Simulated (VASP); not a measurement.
# KYSe3 (Pm-3m) in VASP: further runs

KYSe3 is run at these levels: r2SCAN; tasks: single point.

All numbers are computed with VASP 6.6.1; they aren't measurements. Logs are shortened: lines on timing, memory, paths and dates and some standing lists are left out, and cuts for length are marked.

**1. The cell of the first run**

Symmetry: Pm-3m, No. 221, cubic system. Conventional cell: a = 5.516 Å, b = 5.516 Å, c = 5.516 Å, α = 90.00°, β = 90.00°, γ = 90.00°. Within 5.1 Å of K (site symmetry m-3m) lie 12 Se at 3.90 Å and 8 Y at 4.78 Å. Y (site symmetry m-3m) has 6 Se at 2.76 Å within 3.6 Å. Within 3.6 Å of Se (site symmetry 4/mmm) lie 2 Y at 2.76 Å.

**2. Single point, r2SCAN**

File POSCAR:

```
KYSe3
1.0
    5.5160959138      0.0000000000      0.0000000000
    0.0000000000      5.5160959138      0.0000000000
    0.0000000000      0.0000000000      5.5160959138
K Y Se
1 1 3
Direct
    0.0000000000      0.0000000000      0.0000000000
    0.5000000000      0.5000000000      0.5000000000
    0.5000000000      0.5000000000      0.0000000000
    0.0000000000      0.5000000000      0.5000000000
    0.5000000000      0.0000000000      0.5000000000
```

File INCAR.step1:

```
PREC = Accurate
ENCUT = 520
ISMEAR = -1
SIGMA = 0.02
LREAL = False
LASPH = True
NELM = 60
NBANDS = 27
GGA = PE
ALGO = Normal
EDIFF = 1E-4
LWAVE = True
LCHARG = False
```

File INCAR.step2:

```
PREC = Accurate
ENCUT = 520
EDIFF = 1E-7
ISMEAR = -1
SIGMA = 0.02
LREAL = False
LASPH = True
NELM = 60
ALGO = Normal
ISIF = 2
LWAVE = False
LCHARG = False
METAGGA = R2SCAN
LMIXTAU = True
NBANDS = 27
ISTART = 1
```

File KPOINTS:

```
Automatic mesh
0
Gamma
  4 4 4
```

Potentials or basis: VASP PAW PBE potentials, release 64 (K_sv, Y_sv, Se).

Command:

```
$ cat potpaw_PBE.64/K_sv/POTCAR potpaw_PBE.64/Y_sv/POTCAR potpaw_PBE.64/Se/POTCAR > POTCAR
$ cp INCAR.step1 INCAR
$ mpirun -np 1 vasp_std > vasp.out
$ cp INCAR.step2 INCAR
$ mpirun -np 1 vasp_std > vasp.out
```

OUTCAR:

```text
PREC = Accurate
   ENCUT = 520
   EDIFF = 1E-7
   ISMEAR = -1
   LREAL = False
   LASPH = True
   NELM = 60
   ISIF = 2
   METAGGA = R2SCAN
   ISTART = 1

 ion  position               nearest neighbor table
   1  0.000  0.000  0.000-
   2  0.500  0.500  0.500-   3 2.76   4 2.76   5 2.76   3 2.76   5 2.76   4 2.76
   3  0.500  0.500  0.000-   2 2.76   2 2.76
   4  0.000  0.500  0.500-   2 2.76   2 2.76
   5  0.500  0.000  0.500-   2 2.76   2 2.76

  LATTYP: Found a simple cubic cell.
 ALAT       =     5.5160959138

  Lattice vectors:

 A1 = (   5.5160959138,   0.0000000000,   0.0000000000)
 A2 = (   0.0000000000,   5.5160959138,   0.0000000000)
 A3 = (   0.0000000000,   0.0000000000,   5.5160959138)

Analysis of symmetry for initial positions (statically):
=====================================================================
 Subroutine PRICEL returns:
 Original cell was already a primitive cell.

 Routine SETGRP: Setting up the symmetry group for a
 simple cubic supercell.

 Subroutine GETGRP returns: Found 48 space group operations
 (whereof 48 operations were pure point group operations)
 out of a pool of 48 trial point group operations.

The static configuration has the point symmetry O_h .

Analysis of symmetry for dynamics (positions and initial velocities):
=====================================================================
 Subroutine PRICEL returns:
 Original cell was already a primitive cell.

 Routine SETGRP: Setting up the symmetry group for a
 simple cubic supercell.

 Subroutine GETGRP returns: Found 48 space group operations
 (whereof 48 operations were pure point group operations)
 out of a pool of 48 trial point group operations.

The dynamic configuration has the point symmetry O_h .

 Subroutine INISYM returns: Found 48 space group operations
 (whereof 48 operations are pure point group operations),
 and found     1 'primitive' translations

----------------------------------------------------------------------------------------

                                     Primitive cell

  volume of cell :     167.8400

  direct lattice vectors                    reciprocal lattice vectors
     5.516095914  0.000000000  0.000000000     0.181287638  0.000000000  0.000000000
     0.000000000  5.516095914  0.000000000     0.000000000  0.181287638  0.000000000
     0.000000000  0.000000000  5.516095914     0.000000000  0.000000000  0.181287638

  length of vectors
     5.516095914  5.516095914  5.516095914     0.181287638  0.181287638  0.181287638

  position of ions in fractional coordinates (direct lattice)
     0.000000000  0.000000000  0.000000000
     0.500000000  0.500000000  0.500000000
     0.500000000  0.500000000  0.000000000
     0.000000000  0.500000000  0.500000000
     0.500000000  0.000000000  0.500000000

  ion indices of the primitive-cell ions
   primitive index   ion index
                 1           1
                 2           2
                 3           3
                 4           4
                 5           5

----------------------------------------------------------------------------------------

 KPOINTS: Automatic mesh

Automatic generation of k-mesh.
 Grid dimensions read from file:
 generate k-points for:    4    4    4

 Generating k-lattice:

  Cartesian coordinates                     Fractional coordinates (reciprocal lattice)
     0.045321910  0.000000000  0.000000000     0.250000000  0.000000000  0.000000000
     0.000000000  0.045321910  0.000000000     0.000000000  0.250000000  0.000000000
     0.000000000  0.000000000  0.045321910     0.000000000  0.000000000  0.250000000

  Length of vectors
     0.045321910  0.045321910  0.045321910

  Shift w.r.t. Gamma in fractional coordinates (k-lattice)
     0.000000000  0.000000000  0.000000000

 Subroutine IBZKPT returns following result:
 ===========================================

 Found     10 irreducible k-points:

 Following reciprocal coordinates:
            Coordinates               Weight
  0.000000  0.000000  0.000000      1.000000
  0.250000  0.000000  0.000000      6.000000
  0.500000  0.000000  0.000000      3.000000
  0.250000  0.250000  0.000000     12.000000
  0.500000  0.250000  0.000000     12.000000
  0.500000  0.500000  0.000000      3.000000
  0.250000  0.250000  0.250000      8.000000
  0.500000  0.250000  0.250000     12.000000
  0.500000  0.500000  0.250000      6.000000
  0.500000  0.500000  0.500000      1.000000
   k-points           NKPTS =     10   k-points in BZ     NKDIM =     10   number of bands    NBANDS=     27
   number of dos      NEDOS =    301   number of ions     NIONS =      5
   total plane-waves  NPLWV =  74088
   dimension x,y,z NGX =    42 NGY =   42 NGZ =   42
   dimension x,y,z NGXF=    84 NGYF=   84 NGZF=   84
   ions per type =               1   1   3
   NGX,Y,Z   is equivalent  to a cutoff of  12.66, 12.66, 12.66 a.u.
   NGXF,Y,Z  is equivalent  to a cutoff of  25.32, 25.32, 25.32 a.u.
 SYSTEM =  unknown system
   PREC   = accura    normal or accurate (medium, high low for compatibility)
   ISTART =      1    job   : 0-new  1-cont  2-samecut
   ICHARG =      0    charge: 1-file 2-atom 10-const
   ISPIN  =      1    spin polarized calculation?
   LNONCOLLINEAR =      F non collinear calculations
   LSORBIT =      F    spin-orbit coupling
   LASPH  =      T    aspherical Exc in radial PAW
   ENCUT  =  520.0 eV  38.22 Ry    6.18 a.u.  10.26 10.26 10.26*2*pi/ulx,y,z
   NELM   =     60;   NELMIN=  2; NELMDL=  0     # of ELM steps
   EDIFF  = 0.1E-06   stopping-criterion for ELM
   LREAL  =      F    real-space projection
   EDIFFG = 0.1E-05   stopping-criterion for IOM
   NSW    =      0    number of steps for IOM
   IBRION =     -1    ionic relax: 0-MD 1-quasi-New 2-CG
   NFREE  =      0    steps in history (QN), initial steepest desc. (CG)
   ISIF   =      2    stress and relaxation
   ISYM   =      2    0-nonsym 1-usesym 2-fastsym
   POTIM  = 0.5000    time-step for ionic-motion
   TEBEG  =    0.0;   TEEND  =   0.0 temperature during run
   PSTRESS=    0.0 pullay stress
   NELECT =      38.0000    total number of electrons
   NUPDOWN=      -1.0000    fix difference up-down
   EMIN   =  10.00;   EMAX   =-10.00  energy-range for DOS
   EFERMI =   0.00;   METHOD = LEGACY
   ISMEAR =    -1;   SIGMA  =   0.02  broadening in eV -4-tet -1-fermi 0-gaus
   EFERMI_NEDOS =   21; number of points for ismear=-14 and -15
   IALGO  =     38    algorithm
   IMIX   =      4    mixing-type and parameters
     AMIX     =   0.40;   BMIX     =  1.00
     AMIX_MAG =   1.60;   BMIX_MAG =  1.00
  volume/ion in A,a.u.               =      33.57       226.53
  Fermi-wavevector in a.u.,A,eV,Ry     =   0.997786  1.885543 13.545655  0.995578
  Thomas-Fermi vector in A             =   2.129966
   LORBIT       =      0    0 simple, 1 ext, 2 COOP (PROOUT), +10 PAW based schemes
   METAGGA = R2SCAN    functional components
   LHFCALC =     F    Hartree Fock is set to
   AEXX    =    0.0000 exact exchange contribution
   IVDW    =     0    specifies the selected vdW correction
   LEPSILON=     F    determine dielectric tensor
   LRPA    =     F    only Hartree local field effects (RPA)
 non-spin polarized calculation
  energy-cutoff  :      520.00
  volume of cell :      167.84
 maximum number of plane-waves:      4632
 NGX is ok and might be reduce to    42
   NGX = 21   NGY = 21   NGZ = 21

 number of electron      37.9999993 magnetization

 Free energy of the ion-electron system (eV)
  ---------------------------------------------------
  ext. energy  EPLUGINS =         0.00000000
  ---------------------------------------------------
  free energy    TOTEN  =       -75.21557586 eV

  energy without entropy =      -75.19954506  energy(sigma->0) =      -75.20756046

 E-fermi :   0.1510     XC(G=0):  -8.4209

 val. band max:        0.1064920477   @ k =   0.5000   0.0000   0.0000
 cond. band min:       0.1574083786   @ k =   0.2500   0.0000   0.0000
 fundamental gap:      0.0509163310
 Fermi energy:         0.1509925503

 k-point     1 :       0.0000    0.0000    0.0000
  band No.  band energies     occupation
      1     -42.6131      2.00000
      2     -30.6368      2.00000
      3     -22.0247      2.00000
      4     -22.0247      2.00000
      5     -22.0247      2.00000
      6     -13.3327      2.00000
[... 19 lines left out ...]
     26       5.2156      0.00000
     27       5.9591      0.00000

 k-point     2 :       0.2500    0.0000    0.0000
  band No.  band energies     occupation
      1     -42.6130      2.00000
      2     -30.6368      2.00000
      3     -22.0386      2.00000
      4     -22.0244      2.00000
      5     -22.0244      2.00000
      6     -13.3480      2.00000
[... 19 lines left out ...]
     26       5.8442      0.00000
     27       6.3044      0.00000

 k-point     3 :       0.5000    0.0000    0.0000
  band No.  band energies     occupation
      1     -42.6130      2.00000
      2     -30.6367      2.00000
      3     -22.0524      2.00000
      4     -22.0240      2.00000
      5     -22.0240      2.00000
      6     -13.3625      2.00000
[... 19 lines left out ...]
     26       6.1144      0.00000
     27       6.4528      0.00000

 k-point     4 :       0.2500    0.2500    0.0000
  band No.  band energies     occupation
      1     -42.6130      2.00000
      2     -30.6367      2.00000
      3     -22.0383      2.00000
      4     -22.0382      2.00000
      5     -22.0240      2.00000
      6     -13.3470      2.00000
[... 19 lines left out ...]
     26       6.6816      0.00000
     27       7.1660      0.00000
[... 96 lines left out ...]
      4     -22.0375      2.00000
      5     -22.0375      2.00000
      6     -13.3484      2.00000
[... 19 lines left out ...]
     26       7.1540      0.00000
     27       7.5977      0.00000

 k-point     9 :       0.5000    0.5000    0.2500
  band No.  band energies     occupation
      1     -42.6129      2.00000
      2     -30.6365      2.00000
      3     -22.0513      2.00000
      4     -22.0513      2.00000
      5     -22.0371      2.00000
      6     -13.3426      2.00000
[... 19 lines left out ...]
     26       7.3367      0.00000
     27       7.3367      0.00000

 k-point    10 :       0.5000    0.5000    0.5000
  band No.  band energies     occupation
      1     -42.6129      2.00000
      2     -30.6365      2.00000
      3     -22.0509      2.00000
      4     -22.0509      2.00000
      5     -22.0509      2.00000
      6     -13.3384      2.00000
[... 19 lines left out ...]
     26       6.5378      0.00000
     27       6.5378      0.00000

------------------------ aborting loop because EDIFF is reached ----------------------------------------

  FORCE on cell =-STRESS in cart. coord.  units (eV):
  Direction    XX          YY          ZZ          XY          YZ          ZX
  --------------------------------------------------------------------------------------
  -------------------------------------------------------------------------------------
  Total        0.1346859      0.1346859      0.1346859      0.0000000      0.0000000      0.0000000
  in kB        1.2856931      1.2856931      1.2856931      0.0000000      0.0000000      0.0000000
  external PRESSURE =       1.2856931 kB  Pullay stress =       0.0000000 kB

 VOLUME and BASIS-vectors are now :
 -----------------------------------------------------------------------------
  energy-cutoff  :      520.00
  volume of cell :      167.84
      direct lattice vectors                 reciprocal lattice vectors
     5.516095914  0.000000000  0.000000000     0.181287638  0.000000000  0.000000000
     0.000000000  5.516095914  0.000000000     0.000000000  0.181287638  0.000000000
     0.000000000  0.000000000  5.516095914     0.000000000  0.000000000  0.181287638

 POSITION                                       TOTAL-FORCE (eV/Angst)
 -----------------------------------------------------------------------------------
      0.00000      0.00000      0.00000         0.000000      0.000000      0.000000
      2.75805      2.75805      2.75805         0.000000      0.000000      0.000000
      2.75805      2.75805      0.00000         0.000000      0.000000      0.000000
      0.00000      2.75805      2.75805         0.000000      0.000000      0.000000
      2.75805      0.00000      2.75805         0.000000      0.000000      0.000000
 -----------------------------------------------------------------------------------
    total drift:                                0.000000     -0.000000     -0.000000

  FREE ENERGIE OF THE ION-ELECTRON SYSTEM (eV)
  ---------------------------------------------------
  free  energy   TOTEN  =       -75.2155758554 eV

  energy  without entropy=      -75.1995450621  energy(sigma->0) =      -75.20756046
```

Run time: 2.8 min. Hardware: 1 thread of Intel Xeon Platinum 8488C (Sapphire Rapids), shared host; peak memory 0.31 GiB.

Results:

```yaml
Free_energy: -75.2156 eV
Pressure: 0.1 GPa
Band_gap_on_the_k_mesh: zero (bands 19 and 20 overlap by 0.61 eV)
```

Caveat: the PAW data sets were made with another functional, which shifts forces and pressure a little.

**3. Single point, r2SCAN**

This run uses another cell than the first one, of 34.24 Å³/atom.

POSCAR, as its differences from that of step 2:

```diff
@@ -2,5 +2,5 @@
 1.0
-    5.5160959138      0.0000000000      0.0000000000
-    0.0000000000      5.5160959138      0.0000000000
-    0.0000000000      0.0000000000      5.5160959138
+    5.5526274149      0.0000000000      0.0000000000
+    0.0000000000      5.5526274149      0.0000000000
+    0.0000000000      0.0000000000      5.5526274149
 K Y Se
```

File INCAR.step1:

```
SYSTEM = KYSe3
ALGO = Normal
EDIFF = 1E-4
ENCUT = 520
GGA = PE
ISMEAR = -1
LASPH = .True.
LCHARG = .False.
LREAL = .False.
LWAVE = .True.
NBANDS = 27
NELM = 100
PREC = Accurate
SIGMA = 0.02
```

File INCAR.step2:

```
SYSTEM = KYSe3
ALGO = Normal
EDIFF = 1E-6
ENCUT = 520
ISIF = 2
ISMEAR = -1
ISTART = 1
LASPH = .True.
LCHARG = .False.
LMIXTAU = .True.
LREAL = .False.
LWAVE = .False.
METAGGA = R2SCAN
NBANDS = 27
NELM = 100
PREC = Accurate
SIGMA = 0.02
```

File KPOINTS:

```
k-points
0
Gamma
  4 4 4
  0 0 0
```

Potentials or basis: VASP PAW PBE potentials, release 64 (K_sv, Y_sv, Se).

Command:

```
$ cat potpaw_PBE.64/K_sv/POTCAR potpaw_PBE.64/Y_sv/POTCAR potpaw_PBE.64/Se/POTCAR > POTCAR
$ cp INCAR.step1 INCAR
$ mpirun -np 1 vasp_std > vasp.out
$ cp INCAR.step2 INCAR
$ mpirun -np 1 vasp_std > vasp.out
```

It took 91 s on 1 thread of Intel Xeon 8481C, shared host; peak memory 0.32 GiB.

Results (log left out):

```
Free energy            : -75.2113 eV
Pressure               : -0.6 GPa
Band gap on the k mesh : zero (bands 19 and 20 overlap by 0.60 eV)
```

Levels at points of the mesh, in eV from the Fermi level:
```
           k point  band 15  band 16  band 17  band 18  band 19  band 20  band 21  band 22  band 23  band 24
(0.00, 0.00, 0.00)    -0.39    -0.39    -0.39     0.14     0.14     0.14     3.13     3.13     3.13     4.06
(0.50, 0.00, 0.00)    -1.35    -1.16    -1.16    -0.68    -0.05    -0.05     3.24     4.93     4.93     5.03
(0.50, 0.50, 0.00)    -1.18    -1.18    -1.10    -0.94    -0.94     0.52     4.97     4.97     5.34     5.57
(0.50, 0.50, 0.50)    -2.33    -2.09    -2.09     0.55     0.55     0.55     4.78     5.69     5.69     5.69
```

Caveat: the PAW data sets were made with another functional, which shifts forces and pressure a little.

The gap in the log of VASP goes by the Fermi energy; the results here count the filled bands.